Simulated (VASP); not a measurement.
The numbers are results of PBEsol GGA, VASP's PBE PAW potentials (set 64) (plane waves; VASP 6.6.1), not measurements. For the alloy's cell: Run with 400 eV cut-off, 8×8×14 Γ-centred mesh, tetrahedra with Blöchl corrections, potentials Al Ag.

```tsv
end member	E (eV/atom)	V (Å³/atom)	gap (eV)
Ag (fcc)	-3.3087	16.55	0.00
Al (fcc)	-4.0930	16.14	0.00
```

An ordered cell with a fraction 0.50 of the second end member relaxes to

```
AgAl
1.0
    0.25112     3.91631     3.93992
    4.11027     0.05716     4.13643
    2.08372     2.08372     0.00000
Al Ag
2 2
Direct
  0.00000   0.00000   0.00000
  0.00000   0.50000   0.00000
  0.50000   0.00000   0.00000
  0.50000   0.50000   0.00000
```

Estimate the mixing energy, the deviation from a linear volume and the gap.

Its energy is -3.7710 eV/atom, so the mixing energy is -70 meV/atom. The volume of 16.22 Å³/atom lies -0.8 % from the linear mean. The cell is without a gap at this level.
